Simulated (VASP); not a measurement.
VASP input:

File KPOINTS:
```
Automatic mesh
0
Gamma
4 4 4
0 0 0
```

INCAR:
```
SYSTEM = NaF
PREC = Accurate
ENCUT = 520
EDIFF = 1E-6
NELM = 100
ALGO = Normal
LREAL = .FALSE.
LASPH = .TRUE.
ISMEAR = 0
SIGMA = 0.05
GGA = PE
LWAVE = .FALSE.
LCHARG = .FALSE.
ISIF = 2
```

**POSCAR**
```
NaF
1
    0.0000000000     4.3746555000     4.3746555000
    4.3746555000     0.0000000000     4.3746555000
    4.3746555000     4.3746555000     0.0000000000
Na F
1 1
Direct
  0.0000000000   0.0000000000   0.0000000000
  0.5000000000   0.5000000000   0.5000000000
```

POTCAR, in this order: Na_pv F (PBE.64 set). Program: vasp_std.

The resulting files:

**standard output**
```
 POSCAR found type information on POSCAR NaF
 POSCAR found :  2 types and       2 ions
 Reading from existing POTCAR
 Reading from existing POTCAR
 LDA part: xc-table for (Slater+PW92), standard interpolation
 POSCAR, INCAR and KPOINTS ok, starting setup
 WAVECAR not read
 entering main loop
       N       E                     dE             d eps       ncg     rms          rms(c)
DAV:   1     0.853699791833E+02    0.85370E+02   -0.62736E+03   208   0.935E+02
DAV:   2     0.683958065196E+01   -0.78530E+02   -0.69688E+02   253   0.199E+02
DAV:   3    -0.810922660601E+01   -0.14949E+02   -0.14896E+02   200   0.857E+01
DAV:   4    -0.844479483309E+01   -0.33557E+00   -0.33535E+00   203   0.152E+01
DAV:   5    -0.845300964031E+01   -0.82148E-02   -0.82148E-02   185   0.208E+00    0.745E+00
DAV:   6    -0.562159662136E+01    0.28314E+01   -0.99286E+00   179   0.185E+01    0.298E+00
DAV:   7    -0.524439043008E+01    0.37721E+00   -0.33856E-01   179   0.405E+00    0.174E+00
DAV:   8    -0.499298252741E+01    0.25141E+00   -0.44810E-01   176   0.434E+00    0.572E-01
DAV:   9    -0.502886601506E+01   -0.35883E-01   -0.19679E-01   176   0.234E+00    0.904E-01
DAV:  10    -0.503455557472E+01   -0.56896E-02   -0.40748E-01   176   0.275E+00    0.912E-01
DAV:  11    -0.501597332276E+01    0.18582E-01   -0.19756E-01   176   0.178E+00    0.212E-01
DAV:  12    -0.501611890983E+01   -0.14559E-03   -0.29922E-02   176   0.792E-01    0.219E-01
DAV:  13    -0.501485916302E+01    0.12597E-02   -0.42973E-03   179   0.303E-01    0.560E-02
DAV:  14    -0.501480312119E+01    0.56042E-04   -0.42633E-04   176   0.917E-02    0.734E-03
DAV:  15    -0.501480433936E+01   -0.12182E-05   -0.14281E-05   176   0.234E-02    0.482E-03
DAV:  16    -0.501480500427E+01   -0.66491E-06   -0.10155E-05   176   0.163E-02    0.376E-03
DAV:  17    -0.501480497553E+01    0.28735E-07   -0.35403E-06   173   0.106E-02
   1 F= -.50148050E+01 E0= -.50148050E+01  d E =-.492779E-11
```

### OUTCAR
```
------------------------ aborting loop because EDIFF is reached ----------------------------------------
  FORCE on cell =-STRESS in cart. coord.  units (eV):
  Direction    XX          YY          ZZ          XY          YZ          ZX
  --------------------------------------------------------------------------------------
  Total       -1.9568436     -1.9568436     -1.9568436      0.0000000      0.0000000      0.0000000
  in kB      -18.7242805    -18.7242805    -18.7242805      0.0000000      0.0000000      0.0000000
  external PRESSURE =     -18.7242805 kB  Pullay stress =       0.0000000 kB
  volume of cell :      167.44
      direct lattice vectors                 reciprocal lattice vectors
     0.000000000  4.374655500  4.374655500    -0.114294714  0.114294714  0.114294714
     4.374655500  0.000000000  4.374655500     0.114294714 -0.114294714  0.114294714
     4.374655500  4.374655500  0.000000000     0.114294714  0.114294714 -0.114294714
  FREE ENERGIE OF THE ION-ELECTRON SYSTEM (eV)
  ---------------------------------------------------
  free  energy   TOTEN  =        -5.0148049755 eV

  energy  without entropy=       -5.0148049755  energy(sigma->0) =       -5.01480498
```
(Selected blocks of OUTCAR.)

**Question.** The run ends quietly. Is anything wrong with it?

**Answer.** The cause: the lattice was typed in bohr, and VASP reads ångström. The run ends without an error. Against the sound run, the energy per atom (σ→0) goes up by 1.773 eV/atom; the pressure decreases by 4.03 GPa; the band gap falls by 4.88 eV; the volume increases by 570 %. To mend it, correct POSCAR, correct KPOINTS.
**POSCAR**
```
NaF
1
    0.0000000000     2.3150000000     2.3150000000
    2.3150000000     0.0000000000     2.3150000000
    2.3150000000     2.3150000000     0.0000000000
Na F
1 1
Direct
  0.0000000000   0.0000000000   0.0000000000
  0.5000000000   0.5000000000   0.5000000000
```
KPOINTS:
```
Automatic mesh
0
Gamma
7 7 7
0 0 0
```
The mended run (PBE GGA, plane waves, VASP's PBE PAW potentials (set 64)) converges, and its OSZICAR ends with
```
   1 F= -.85605518E+01 E0= -.85605518E+01  d E =-.556038E-19
```

The compound is NaF in the rock salt structure. The cell was not relaxed at this level.
